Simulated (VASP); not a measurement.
VASP runs on SnTe (space group Fm-3m) share one base input (PBE GGA, plane waves, VASP's PBE PAW potentials (set 64)) and change the settings named in each case.

File POSCAR:
```
SnTe
1.0
  0.0000000000   3.1370720000   3.1370720000
  3.1370720000   0.0000000000   3.1370720000
  3.1370720000   3.1370720000   0.0000000000
Sn Te
1 1
Cartesian
  0.0000000000   0.0000000000   0.0000000000
  3.1370720000   3.1370720000   3.1370720000
```

**INCAR**
```
SYSTEM=SnTe
PREC=Accurate; ENCUT=300; LREAL=F
LASPH=T
EDIFF=1E-6; NELM=100; ALGO=Normal
LMAXMIX=4
ISMEAR=0; SIGMA=0.2
GGA=PE
ISIF=2
LWAVE=F; LCHARG=F
```

KPOINTS:
```
Automatic mesh
0
G
 5 5 5
```

POTCAR, in this order: Sn_d Te (PBE.64 set). Program: vasp_std.

```tsv
change	E(σ→0) (eV/atom)	pressure (GPa)	−TS (eV)
base run	-3.7665	2.66	-0.0003
EDIFF = 1E-09, ENCUT = 420, KPOINTS 7×7×7 Γ-centred mesh	-3.7671	2.89	-0.0005
ENCUT = 150, KPOINTS 4×4×4 Γ-centred mesh shifted by (0.5, 0.5, 0.5)	-1.9454	-101.08	-0.0002
ENCUT = 210, KPOINTS 4×4×4 Γ-centred mesh	-3.7495	-1.96	-0.0144
EDIFF = 1E-03, ENCUT = 150, SIGMA = 0.5, KPOINTS 2×2×2 Γ-centred mesh	-1.1926	-93.34	-0.4305
ENCUT = 180, GGA removed, KPOINTS 1×1×1 Γ-centred mesh, POTCAR Sn_d Te (LDA.64 set)	-0.6084	9.42	0.0000
ENCUT = 150, ISMEAR = 1, SIGMA = 0.5, KPOINTS 8×8×8 Γ-centred mesh	-1.9094	-102.16	0.0293
AEXX = 0.2, AGGAC = 0.81, AGGAX = 0.72, ALDAC = 0.19, GGA = B3, HFRCUT = -1, ISYM = 3, LHFCALC = .TRUE., PRECFOCK = Fast, KPOINTS 2×2×2 Γ-centred mesh	-3.1185	14.31	-0.0020
AEXX = 0.25, HFSCREEN = 0.2, ISYM = 3, LHFCALC = .TRUE., PRECFOCK = Fast, KPOINTS 4×4×4 Γ-centred mesh	-4.5196	1.00	-0.0143
```
 Energies of different potentials or functionals have different zeros.  Unless said otherwise, spin-orbit coupling is left out, though it shifts the bands of the heavy elements here. At 300 eV the pressure can carry a Pulay error. At 150 to 210 eV the basis is too small, and the pressures near -100 GPa are artefacts of it, not properties of SnTe. The 1×1×1 and 2×2×2 meshes are too coarse for a crystal this small, so their rows don't show the effect of the functional alone.

Left out are runs that ran out of time, are held back, or changed the cell or the kind of run, fixed moments of cells without a moment, rows past the twelfth, gaps on odd meshes, pressures of charged cells and columns that move by less than the noise.

The structure comes from a computed database's SnTe entry; how it stands against other phases isn't given here. The cell was not relaxed at this level, its lattice was scaled by up to 2.5 %.
